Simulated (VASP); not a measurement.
Input for VASP

File POSCAR:
```
MnAs
1
    1.8232418433    -3.1579470349    -0.0000000000
    1.8232418433     3.1579470349     0.0000000000
    0.0000000000     0.0000000000     5.4862762917
Mn As
2 2
Direct
  0.0000000000   0.0000000000   0.5000000000
  0.0000000000   0.0000000000   1.0000000000
  0.3333330000   0.6666670000   0.2500000000
  0.6666670000   0.3333330000   0.7500000000
```

INCAR:
```
SYSTEM  =  MnAs
PREC  =  Accurate; ENCUT  =  520; LREAL  =  .FALSE.
LASPH  =  .TRUE.
EDIFF  =  1E-7; NELM  =  100; ALGO  =  Normal
LMAXMIX  =  4
ISMEAR  =  -5
GGA  =  91
MAGMOM  =  2.8 2.8 -0.1 -0.1
ISPIN  =  2
ISIF  =  2
LWAVE  =  .FALSE.; LCHARG  =  .TRUE.; LORBIT  =  11
NEDOS  =  601
LEFG  =  .TRUE.
```

KPOINTS:
```
Regular mesh
0
Gamma
 11 11 6
0 0 0
```

POTCAR, in this order: Mn_pv As (PBE.64 set). Program: vasp_std.

Problem. Translate this PW91 calculation to Quantum ESPRESSO's pw.x.

Solution. One equivalent input (not run):
```
&CONTROL
  calculation = 'scf'
  pseudo_dir = './pseudo'
  outdir = './out'
  tprnfor = .true.
  tstress = .true.
/
&SYSTEM
  ibrav = 0
  nat = 4
  ntyp = 2
  ecutwfc = 96
  occupations = 'tetrahedra'
  input_dft = 'pw91'
  nspin = 2
  starting_magnetization(1) = 0.28
  starting_magnetization(2) = -0.01
/
&ELECTRONS
  conv_thr = 7.3e-09
  electron_maxstep = 100
/
ATOMIC_SPECIES
  Mn 54.938 Mn.upf
  As 74.922 As.upf
CELL_PARAMETERS angstrom
     1.8232418   -3.1579470   -0.0000000
     1.8232418    3.1579470    0.0000000
     0.0000000    0.0000000    5.4862763
ATOMIC_POSITIONS crystal
  Mn   0.0000000  0.0000000  0.5000000
  Mn   0.0000000  0.0000000  1.0000000
  As   0.3333330  0.6666670  0.2500000
  As   0.6666670  0.3333330  0.7500000
K_POINTS automatic
  11 11 6 0 0 0
```
What does not carry over: the potentials are each code's own (VASP's PAW set, PseudoDojo norm-conserving files in pw.x), so ENCUT and ecutwfc are chosen apart and not converted; conv_thr bounds pw.x's estimated SCF error, while EDIFF bounds the energy change between steps; starting_magnetization is a fraction of the valence charge and MAGMOM a moment in μB, so they match only roughly; the field gradients of LEFG aren't asked of the other code.

The compound is MnAs in the NiAs type structure. It was relaxed first, which changed the volume by -8 %.
